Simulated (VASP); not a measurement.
OSZICAR of a VASP run on CoSi2 (fluorite):

OSZICAR:
```
       N       E                     dE             d eps       ncg     rms          rms(c)
DAV:   1     0.689044816657E+02    0.68904E+02   -0.67522E+03  4104   0.126E+03
DAV:   2    -0.165035157284E+02   -0.85408E+02   -0.80052E+02  4136   0.250E+02
DAV:   3    -0.206071037847E+02   -0.41036E+01   -0.39289E+01  5268   0.626E+01
DAV:   4    -0.207064905012E+02   -0.99387E-01   -0.98913E-01  4936   0.936E+00
DAV:   5    -0.207093475137E+02   -0.28570E-02   -0.28561E-02  5380   0.163E+00    0.144E+01
DAV:   6    -0.243164233325E+02   -0.36071E+01   -0.41448E+01  5156   0.136E+02    0.178E+01
DAV:   7    -0.193010279988E+02    0.50154E+01   -0.17072E+01  5448   0.107E+02    0.348E+00
DAV:   8    -0.193275388210E+02   -0.26511E-01   -0.10467E+00  4904   0.865E+00    0.188E+00
DAV:   9    -0.192932314032E+02    0.34307E-01   -0.10673E-01  5172   0.693E+00    0.446E-01
DAV:  10    -0.192932520525E+02   -0.20649E-04   -0.62241E-03  5476   0.100E+00    0.829E-02
DAV:  11    -0.192931995235E+02    0.52529E-04   -0.43992E-04  6072   0.403E-01    0.400E-02
DAV:  12    -0.192932245277E+02   -0.25004E-04   -0.53908E-05  4436   0.686E-02    0.253E-02
DAV:  13    -0.192932242295E+02    0.29814E-06   -0.34999E-06  5344   0.165E-02    0.424E-03
DAV:  14    -0.192932243680E+02   -0.13845E-06   -0.73392E-07  5124   0.124E-02    0.300E-03
DAV:  15    -0.192932245046E+02   -0.13664E-06   -0.11258E-07  2960   0.726E-03    0.828E-04
DAV:  16    -0.192932245965E+02   -0.91886E-07   -0.74953E-08  2588   0.211E-03
   1 F= -.19293225E+02 E0= -.19293558E+02  d E =0.100069E-02
```

**Question.** Which electronic solver shows in the log?

**Answer.** It is blocked Davidson (ALGO = Normal, or the opening steps of other solvers). The INCAR had ALGO = Normal.

**Question.** How was spin treated?

**Answer.** Without spin polarisation: there is no mag entry.

**Question.** Can the final energy be trusted as converged?

**Answer.** The calculation finished and met its thresholds. It stopped with EDIFF = 1E-7, NELM = 100 (PBE GGA, plane waves, VASP's PBE PAW potentials (set 64)).

The compound is CoSi2 in the fluorite structure. This cell was strained or had an atom moved on purpose. The run is not spin-polarised, so no magnetic state was tried. The electron count is odd and the run is not spin-polarised, which forces a metal.
